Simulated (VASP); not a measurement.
Data:

```
FeSi
1.0
    4.40456     0.00000     0.00000
    0.00000     4.40456     0.00000
    0.00000     0.00000     4.40456
Fe Si
4 4
Cartesian
  3.80000   2.80684   1.59772
  1.59772   3.80000   2.80684
  0.60456   0.60456   0.60456
  2.80684   1.59772   3.80000
  0.69986   1.50243   2.90214
  2.90214   0.69986   1.50243
  3.70471   3.70471   3.70471
  1.50243   2.90214   0.69986
```

Method: PBEsol GGA, VASP's PBE PAW potentials (set 64) (plane waves; VASP). Numerical set-up: 480 eV cut-off, 8×8×8 Γ-centred mesh, Gaussian smearing of 0.050 eV, potentials Fe Si.

Each row applies one change to this cell, which was relaxed at other settings and keeps the small stress of the first row; at a fixed cut-off the stress holds a Pulay part, so it need not integrate to ΔE exactly. Stress is in GPa, positive when the cell is compressed; gaps are those on the k-mesh, and 0.00 means metallic.

| change | ΔE (meV/atom) | σxx | σyy | σzz | largest shear component, with its sign (GPa) | largest force (eV/Å) | gap (eV) |
|---|---|---|---|---|---|---|---|
| none | 0.0 | 0.31 | 0.31 | 0.31 | 0.00 | 0.005 | 0.14 |
| biaxial strain of +0.5 % in the xy plane with the ions relaxed | 0.7 | -2.48 | -2.48 | -1.16 | 0.00 | 0.002 | 0.13 |
| biaxial strain of -0.5 % in the xy plane with the ions relaxed | 1.2 | 3.26 | 3.27 | 1.84 | 0.00 | 0.002 | 0.13 |
| biaxial strain of +1.0 % in the xy plane with the ions relaxed | 3.3 | -5.12 | -5.11 | -2.58 | 0.00 | 0.005 | 0.13 |
| biaxial strain of -1.0 % in the xy plane with the ions relaxed | 4.4 | 6.39 | 6.41 | 3.45 | 0.00 | 0.004 | 0.12 |
| biaxial strain of +1.5 % in the xy plane with the ions relaxed | 7.5 | -7.55 | -7.51 | -3.86 | 0.00 | 0.004 | 0.12 |
| biaxial strain of -1.5 % in the xy plane with the ions relaxed | 9.7 | 9.74 | 9.77 | 5.14 | 0.00 | 0.004 | 0.11 |
| biaxial strain of +2.0 % in the xy plane with the ions relaxed | 13.4 | -9.91 | -9.85 | -5.19 | 0.00 | 0.004 | 0.12 |
| biaxial strain of -2.0 % in the xy plane with the ions relaxed | 17.3 | 13.25 | 13.32 | 6.90 | 0.00 | 0.005 | 0.10 |
| biaxial strain of +2.5 % in the xy plane with the ions relaxed | 20.9 | -12.05 | -11.96 | -6.38 | 0.00 | 0.004 | 0.11 |
| biaxial strain of -2.5 % in the xy plane with the ions relaxed | 27.2 | 16.98 | 17.10 | 8.77 | 0.00 | 0.004 | 0.09 |
| biaxial strain of +3.0 % in the xy plane with the ions relaxed | 29.8 | -14.06 | -13.95 | -7.53 | 0.00 | 0.001 | 0.10 |
| biaxial strain of -3.0 % in the xy plane with the ions relaxed | 39.5 | 20.92 | 21.10 | 10.72 | 0.00 | 0.004 | 0.08 |

Failed runs are left out, and for metals the shear rows, which the mesh's noise covers.

The compound is FeSi in the B20 structure. The run is not spin-polarised, so no magnetic state was tried.
